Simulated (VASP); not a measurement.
## From one sheet to two: 1T-TiTe2 monolayer

What are the lattice, gap and band positions of 1T-TiTe2 monolayer, and what does a second sheet change?

Calculated with VASP 6.6.1; optB86b-vdW, no spin polarisation; plane waves and PAW (Ti, Te), in the first sound run; inputs show where later runs differ.

**1. The structure**

The cell holds 3 atoms: 1 Ti and 2 Te. Its edges and angles: a = 3.750 Å, b = 3.750 Å, c = 22.000 Å, α = 90.0°, β = 90.0°, γ = 120.0°. Vacuum lies along c.

**2. Relaxing the monolayer**

The sheet's cell relaxes in its plane with the atoms, while the vacuum is kept.

File INCAR:

```
SYSTEM = TiTe2
PREC = Normal
ENCUT = 350
EDIFF = 1E-06
NELM = 120
ISMEAR = 0
SIGMA = 0.03
LREAL = .FALSE.
ALGO = Normal
GGA = MK
AGGAC = 0
LUSE_VDW = .TRUE.
PARAM1 = 0.1234
PARAM2 = 1
LASPH = .TRUE.
NBANDS = 14
LORBIT = 11
LWAVE = .FALSE.
LCHARG = .FALSE.
KPAR = 4
IBRION = 2
NSW = 50
ISIF = 3
EDIFFG = -0.015
POTIM = 0.4
IDIPOL = 3
LDIPOL = .TRUE.
DIPOL = 0.5 0.5 0.5
LATTICE_CONSTRAINTS = .TRUE. .TRUE. .FALSE.
```

File POSCAR:

```
TiTe2
1.0
    3.7500000000      0.0000000000      0.0000000000
   -1.8750000000      3.2475952642      0.0000000000
    0.0000000000      0.0000000000     22.0000000000
Ti Te
1 2
Direct
    0.0000000000      0.0000000000      0.5000000000
    0.3333333333      0.6666666667      0.4181818182
    0.6666666667      0.3333333333      0.5818181818
```

File KPOINTS:

```
Automatic mesh
0
Gamma
9 9 1
0 0 0
```

Potentials, in the order of the species: Ti and Te (PBE family, release 64).

Launch:

```bash
mpirun -np 4 vasp_std
```

Log:

```text
[banner, memory and clock lines left out]
running    4 mpi-ranks, on    1 nodes
 distrk:  each k-point on    1 cores,    4 groups
 distr:  one band on    1 cores,    1 groups

 POSCAR found type information on POSCAR TiTe
 POSCAR found :  2 types and       3 ions
|                                                                             |
|               ----> ADVICE to this user running VASP <----                  |
|                                                                             |
|     You have switched on vdW-DFT.                                           |
|     This routine was written and supplied by Jiri Klimes. We recommend      |
|     that you carefully read and cite the following publications:            |
|       J. Klimes, D.R. Bowler, A. Michelides                                 |
|          J. Phys.: Cond Matt. 22 022201 (2010)                              |
|       J. Klimes, D.R. Bowler, A. Michelides                                 |
|          Phys. Rev. B. 83, 195131 (2011)                                    |
|     and references therein.                                                 |
|                                                                             |

|                                                                             |
|               ----> ADVICE to this user running VASP <----                  |
|                                                                             |
|     You enforced a specific xc type in the INCAR file but a different       |
|     [... a line on the potential file left out ...]
|     I HOPE YOU KNOW WHAT YOU ARE DOING!                                     |
|                                                                             |

 LDA part: xc-table for (Slater+PW92), standard interpolation
 POSCAR, INCAR and KPOINTS ok, starting setup
 FFT: planning ... GRIDC
 FFT: planning ... GRID_SOFT
 FFT: planning ... GRID
 WAVECAR not read
 entering main loop
       N       E                     dE             d eps       ncg     rms          rms(c)
DAV:   1     0.904558561249E+02    0.90456E+02   -0.37419E+03   336   0.584E+02
DAV:   2    -0.360368940370E+01   -0.94060E+02   -0.86491E+02   508   0.133E+02
DAV:   3    -0.126877329436E+02   -0.90840E+01   -0.88411E+01   436   0.483E+01
DAV:   4    -0.129735187568E+02   -0.28579E+00   -0.28517E+00   482   0.984E+00
DAV:   5    -0.129821011000E+02   -0.85823E-02   -0.85820E-02   498   0.183E+00    0.128E+01
DAV:   6    -0.133996623761E+02   -0.41756E+00   -0.78383E+00   440   0.324E+01    0.156E+01
DAV:   7    -0.113945420014E+02    0.20051E+01   -0.13273E+01   422   0.506E+01    0.827E+00
DAV:   8    -0.108974920555E+02    0.49705E+00   -0.17987E+00   336   0.745E+00    0.454E+00
DAV:   9    -0.105075506955E+02    0.38994E+00   -0.33702E-01   410   0.703E+00    0.150E+00
DAV:  10    -0.104999542378E+02    0.75965E-02   -0.30873E-02   426   0.111E+00    0.711E-01
DAV:  11    -0.104928946081E+02    0.70596E-02   -0.26790E-02   416   0.191E+00    0.292E-01
DAV:  12    -0.104914511609E+02    0.14434E-02   -0.34042E-03   372   0.805E-01    0.167E-01
DAV:  13    -0.104905975085E+02    0.85365E-03   -0.51852E-04   390   0.153E-01    0.718E-02
DAV:  14    -0.104902307941E+02    0.36671E-03   -0.96303E-05   416   0.605E-02    0.300E-02
DAV:  15    -0.104898684060E+02    0.36239E-03   -0.10116E-04   394   0.544E-02    0.321E-02
DAV:  16    -0.104896098339E+02    0.25857E-03   -0.93278E-05   378   0.109E-01    0.256E-02
DAV:  17    -0.104895606484E+02    0.49185E-04   -0.16180E-05   336   0.216E-02    0.204E-02
DAV:  18    -0.104895890801E+02   -0.28432E-04   -0.35402E-05   342   0.319E-02    0.888E-03
DAV:  19    -0.104896171850E+02   -0.28105E-04   -0.47952E-06   378   0.167E-02    0.405E-03
DAV:  20    -0.104896562320E+02   -0.39047E-04   -0.81798E-06   360   0.984E-03    0.341E-03
DAV:  21    -0.104896580988E+02   -0.18668E-05   -0.49209E-07   338   0.691E-03    0.213E-03
DAV:  22    -0.104896582353E+02   -0.13648E-06   -0.11260E-07   312   0.270E-03
   1 F= -.10489658E+02 E0= -.10489087E+02  d E =-.104897E+02
 curvature:   0.00 expect dE= 0.000E+00 dE for cont linesearch  0.000E+00
 trial: gam= 0.00000 g(F)=  0.246E-01 g(S)=  0.562E-01 ort = 0.000E+00 (trialstep = 0.100E+01)
 search vector abs. value=  0.808E-01
 bond charge predicted
       N       E                     dE             d eps       ncg     rms          rms(c)
DAV:   1    -0.105936604784E+02   -0.10400E+00   -0.23869E+00   336   0.839E+00    0.164E+00
DAV:   2    -0.105855755928E+02    0.80849E-02   -0.19893E-01   420   0.557E+00    0.190E+00
DAV:   3    -0.105421174745E+02    0.43458E-01   -0.48246E-02   388   0.331E+00    0.666E-01
DAV:   4    -0.105322927447E+02    0.98247E-02   -0.21397E-02   348   0.679E-01    0.216E-01
DAV:   5    -0.105319583782E+02    0.33437E-03   -0.11968E-03   384   0.281E-01    0.176E-01
DAV:   6    -0.105319007438E+02    0.57634E-04   -0.15896E-04   456   0.162E-01    0.155E-01
DAV:   7    -0.105318102628E+02    0.90481E-04   -0.19739E-04   402   0.144E-01    0.517E-02
DAV:   8    -0.105318083458E+02    0.19171E-05   -0.16017E-05   362   0.403E-02    0.235E-02
DAV:   9    -0.105318151735E+02   -0.68277E-05   -0.41772E-06   336   0.120E-02    0.433E-03
DAV:  10    -0.105318227466E+02   -0.75731E-05   -0.83036E-07   302   0.461E-03    0.663E-03
DAV:  11    -0.105318345290E+02   -0.11782E-04   -0.21498E-06   306   0.572E-03    0.415E-03
DAV:  12    -0.105318402560E+02   -0.57271E-05   -0.82660E-07   320   0.354E-03    0.317E-03
DAV:  13    -0.105318460554E+02   -0.57993E-05   -0.18830E-06   306   0.434E-03    0.982E-04
DAV:  14    -0.105318470895E+02   -0.10341E-05   -0.28444E-07   300   0.165E-03    0.716E-04
DAV:  15    -0.105318475741E+02   -0.48464E-06   -0.51071E-08   258   0.843E-04
   2 F= -.10531848E+02 E0= -.10531276E+02  d E =-.421893E-01
[...]
3 F= -.10531856E+02 E0= -.10531285E+02  d E =-.421979E-01
[...]
4 F= -.10533933E+02 E0= -.10533362E+02  d E =-.207683E-02
[...]
5 F= -.10536610E+02 E0= -.10536039E+02  d E =-.475385E-02
 curvature:  -2.02 expect dE=-0.264E-03 dE for cont linesearch -0.237E-03
 ZBRENT: extrapolating
 opt :   4.2656  next Energy=   -10.536864 (dE=-0.501E-02)
 bond charge predicted
       N       E                     dE             d eps       ncg     rms          rms(c)
DAV:   1    -0.105371089335E+02   -0.49991E-03   -0.40484E-02   336   0.108E+00    0.859E-02
DAV:   2    -0.105369831390E+02    0.12579E-03   -0.16037E-03   386   0.242E-01    0.634E-02
DAV:   3    -0.105369166785E+02    0.66461E-04   -0.13168E-04   384   0.138E-01    0.407E-02
DAV:   4    -0.105368837612E+02    0.32917E-04   -0.59118E-05   402   0.875E-02    0.240E-02
DAV:   5    -0.105368680552E+02    0.15706E-04   -0.45595E-05   348   0.785E-02    0.258E-02
DAV:   6    -0.105368659310E+02    0.21242E-05   -0.62771E-06   378   0.284E-02    0.840E-03
DAV:   7    -0.105368653959E+02    0.53508E-06   -0.16771E-06   292   0.751E-03
   6 F= -.10536865E+02 E0= -.10536294E+02  d E =-.500922E-02
 curvature:  -2.17 expect dE=-0.167E-04 dE for cont linesearch -0.263E-08
 trial: gam=-0.00621 g(F)=  0.119E-05 g(S)=  0.650E-05 ort = 0.170E-05 (trialstep = 0.166E+01)
 search vector abs. value=  0.776E-05
 reached required accuracy - stopping structural energy minimisation
```

Wall time 4.2 min (4 MPI ranks of AMD EPYC 7R43, shared host); peak memory 1.5 GiB.

Lines that name or quote the potential files are left out of all logs, and their timing lines are given in words.

From OUTCAR (step 2):

```text
ion  position               nearest neighbor table
   1  0.000  0.000  0.500-   2 2.82   3 2.82   3 2.82   2 2.82   3 2.82   2 2.82
   2  0.333  0.667  0.418-   1 2.82   1 2.82   1 2.82
   3  0.667  0.333  0.582-   1 2.82   1 2.82   1 2.82

  LATTYP: Found a hexagonal cell.
 ALAT       =     3.7500000000
 C/A-ratio  =     5.8666666667

 Subroutine GETGRP returns: Found 12 space group operations
 (whereof 12 operations were pure point group operations)

The static configuration has the point symmetry D_3d.

 Found     12 irreducible k-points:

   k-points           NKPTS =     12   k-points in BZ     NKDIM =     12   number of bands    NBANDS=     14

   dimension x,y,z NGX =    18 NGY =   18 NGZ =  108
   dimension x,y,z NGXF=    36 NGYF=   36 NGZF=  216

   ENCUT  =  350.0 eV  25.72 Ry    5.07 a.u.   5.72  5.72 33.56*2*pi/ulx,y,z

   NELECT =      16.0000    total number of electrons

 k-points in reciprocal lattice and weights: Automatic mesh
   0.00000000  0.00000000  0.00000000       0.012
   0.11111111 -0.00000000  0.00000000       0.074
   0.22222222 -0.00000000  0.00000000       0.074
   0.33333333  0.00000000  0.00000000       0.074
   0.44444444 -0.00000000  0.00000000       0.074
   0.11111111  0.11111111  0.00000000       0.074
   0.22222222  0.11111111  0.00000000       0.148
   0.33333333  0.11111111  0.00000000       0.148
   0.44444444  0.11111111  0.00000000       0.074
   0.22222222  0.22222222  0.00000000       0.074
   0.33333333  0.22222222  0.00000000       0.148
   0.33333333  0.33333333  0.00000000       0.025

 dipolmoment           0.000000      0.000000     -0.000000 electrons x Angstroem

 average (electrostatic) potential at core
       1 -32.0622       2 -95.7468       3 -95.7468

 E-fermi :  -1.7816

 k-point     1 :       0.0000    0.0000    0.0000
  band No.  band energies     occupation
    ...
      2     -13.0727      2.00000
      3      -6.0378      2.00000
      4      -3.2869      2.00000
      5      -3.1531      2.00000
      6      -3.1531      2.00000
      7      -1.3151      0.00000
      8      -1.3151      0.00000
      9      -1.2976      0.00000
     10      -0.4396      0.00000
     11      -0.4396      0.00000
    ...

 k-point     2 :       0.1111   -0.0000    0.0000
  band No.  band energies     occupation
    ...
      3      -5.8765      2.00000
      4      -3.8441      2.00000
      5      -3.1359      2.00000
      6      -2.7994      2.00000
      7      -2.0560      2.00000
      8      -1.6326      0.00000
      9      -1.3394      0.00000
     10      -0.5280      0.00000
     11      -0.2693      0.00000
     12       0.9746      0.00000
    ...

 k-point     3 :       0.2222   -0.0000    0.0000
  band No.  band energies     occupation
    ...
      4      -4.5817      2.00000
      5      -3.7041      2.00000
      6      -3.1507      2.00000
      7      -2.7454      2.00000
      8      -2.0636      2.00000
      9      -1.5256      0.00000
     10      -0.4658      0.00000
     11      -0.2360      0.00000
     12       0.4373      0.00000
     13       1.3046      0.00000
    ...

Total vdW correction in eV:      3.6503240

  Total        0.0158950      0.0158950      0.0015198      0.0000000      0.0000000     -0.0000000
  in kB        0.0975019      0.0975019      0.0093227      0.0000000      0.0000000     -0.0000000
  external PRESSURE =       0.0681089 kB  Pullay stress =       0.0000000 kB

  energy-cutoff  :      350.00
  volume of cell :      261.19
      direct lattice vectors                 reciprocal lattice vectors
     3.702562726  0.000000000  0.000000000     0.270083203  0.155932610  0.000000000
    -1.851281363  3.206513380  0.000000000     0.000000000  0.311865220  0.000000000
     0.000000000  0.000000000 22.000000000     0.000000000  0.000000000  0.045454545

 POSITION                                       TOTAL-FORCE (eV/Angst)
 -----------------------------------------------------------------------------------
      3.70256      0.00000     11.00000         0.000000      0.000000      0.000000
     -0.00000      2.13768      9.24855        -0.000000     -0.000000     -0.003922
      1.85128      1.06884     12.75145         0.000000      0.000000      0.003922
 -----------------------------------------------------------------------------------
    total drift:                               -0.000000      0.000000     -0.000000

  FREE ENERGIE OF THE ION-ELECTRON SYSTEM (eV)
  ---------------------------------------------------
  free  energy   TOTEN  =       -10.5368653959 eV

  energy  without entropy=      -10.5357227097  energy(sigma->0) =      -10.53629405

Total vdW correction in eV:      3.6503618

 reached required accuracy - stopping structural energy minimisation

 vacuum level on the upper side and lower side of the slab         2.496         2.496

 total charge
# of ion       s       p       d       tot
------------------------------------------
    1        0.392   0.596   2.388   3.376
    2        1.387   2.001   0.035   3.423
    3        1.387   2.001   0.035   3.423
--------------------------------------------------
tot          3.166   4.597   2.458  10.221

[... 3 further parts left out ...]
```

CONTCAR:

```
TiTe2
   1.00000000000000
     3.7025627264238765    0.0000000000000000    0.0000000000000000
    -1.8512813632119383    3.2065133801964802    0.0000000000000000
     0.0000000000000000    0.0000000000000000   22.0000000000000000
  Ti              Te
     1     2
Direct
     1.0000000000000000    0.0000000000000000    0.5000000000000000
     0.3333333332999970    0.6666666667000030    0.4203885227484943
     0.6666666667000030    0.3333333332999970    0.5796114772515056
```

This run has no spin polarisation, although Ti can carry a moment. The PAW data sets were made with PBE, which is usual practice but a small mismatch for other functionals. The data set Ti keeps the semicore shell frozen, which is cheaper and a little less accurate. The run keeps the 12 symmetry operations of its start, so it cannot find a distortion of lower symmetry.

Relaxation path:

```
step  energy less that of the first step (eV)  largest force (eV/Å)  pressure (GPa)  volume (Å³)
   1                                   0.0000                0.5643           -1.00       267.93
   2                                  -0.0422                0.1528           -0.06       257.84
   3                                  -0.0422                0.1459           -0.04       257.70
   4                                  -0.0443                0.1114           -0.03       258.52
   5                                  -0.0470                0.0303            0.00       260.40
   6                                  -0.0472                0.0039            0.01       261.19
```

```
cell as run  before  after  change
      a (Å)   3.750  3.703  -1.3 %
      b (Å)   3.750  3.703  -1.3 %
```

The atoms that moved most (Å, along periodic axes as changes of fractional coordinates times the final cell, across vacuum about the mean position):

```
atom     dx     dy      dz  length
 Te3  0.000  0.000  -0.049   0.049
 Te2  0.000  0.000   0.049   0.049
```

The relaxed structure:

```xyz
3
Lattice="3.7026 0.0000 0.0000 -1.8513 3.2065 0.0000 0.0000 0.0000 22.0000" Properties=species:S:1:pos:R:3
Ti    0.0000    0.0000   11.0000
Te    0.0000    2.1377    9.2485
Te    1.8513    1.0688   12.7515
```

This step gave:

```yaml
electronic_steps: 69
electrons: 16
free_energy_toten: -10.54 eV
energy_at_zero_smearing: -10.54 eV
fermi_energy: -1.782 eV
metallic: yes
dipole_moment: 0, 0, 0 e·Å
```

The run ended after 6 ionic steps, 0.047 eV below its first step, once forces and stress met EDIFFG = -0.015.

[end of part 1 of 5]

[Lines on the potential files, build, host, timing and source positions are cut from VASP's logs without a mark.]

[Logs are printed without paths, hosts, clocks, repeated set-up lines and the standing remarks that a program may print on its own settings, such as how far it seeks lower states.]

[Hosts, paths, dates, database ids (printed as entryN), source tags and the programs' standing remarks are cut or masked in the printed files.]

[Runs that stopped without an error message from VASP are left out.]

[In band tables of VASP the shares of atoms and orbitals are scaled to a sum of 1 inside the atoms' spheres.]
